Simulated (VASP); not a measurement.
Here is the system:

```yaml
crystal:
  lattice:
    - [4.51645, 0.00000, 0.00000]
    - [0.00000, 4.51645, 0.00000]
    - [0.00000, 0.00000, 4.51645]
  atoms:
    - { symbol: Cs, position: [0.00000, 0.00000, 0.00000] }
    - { symbol: I, position: [0.50000, 0.50000, 0.50000] }
```

The numbers are results of PBEsol GGA, VASP's PBE PAW potentials (set 64) (plane waves; VASP), not measurements. Run with 480 eV cut-off, 6×6×6 Γ-centred mesh, Gaussian smearing of 0.050 eV, potentials Cs_sv I.

Unless said otherwise, spin-orbit coupling is left out, though it shifts the bands of the heavy elements here.

Each row applies one change to this cell, which was relaxed at other settings and keeps the small stress of the first row; at a fixed cut-off the stress holds a Pulay part, so it need not integrate to ΔE exactly. Stress is in GPa, positive when the cell is compressed; gaps are those on the k-mesh, and 0.00 means metallic.

| change | ΔE (meV/atom) | σxx | σyy | σzz | largest shear component, with its sign (GPa) | largest force (eV/Å) | gap (eV) |
|---|---|---|---|---|---|---|---|
| none | 0.0 | -0.03 | -0.03 | -0.03 | 0.00 | 0.000 | 3.81 |
| uniaxial strain of -2.0 % along y | 1.3 | 0.11 | 0.49 | 0.11 | 0.00 | 0.000 | 3.79 |
| isotropic strain of +3.0 % | 13.5 | -0.91 | -0.91 | -0.91 | 0.00 | 0.000 | 3.54 |
| atom 2 (I) moved by -0.100 Å along y | 2.0 | 0.01 | 0.00 | 0.01 | 0.00 | 0.080 | 3.81 |
| atom 2 (I) moved by 0.050 Å along y | 0.5 | -0.02 | -0.02 | -0.02 | 0.00 | 0.040 | 3.81 |
| isotropic strain of +4.0 % | 22.9 | -1.12 | -1.12 | -1.12 | 0.00 | 0.000 | 3.46 |
| isotropic strain of +2.0 % | 6.4 | -0.67 | -0.67 | -0.67 | 0.00 | 0.000 | 3.62 |
| shear strain γ_xy = +1.5 % | 0.2 | -0.03 | -0.03 | -0.02 | -0.11 | 0.000 | 3.81 |
| atom 1 (Cs) moved by 0.025 Å along z | 0.1 | -0.03 | -0.03 | -0.03 | 0.00 | 0.020 | 3.81 |

Failed runs are left out, and for metals the shear rows, which the mesh's noise covers.

The compound is CsI in the CsCl type structure.
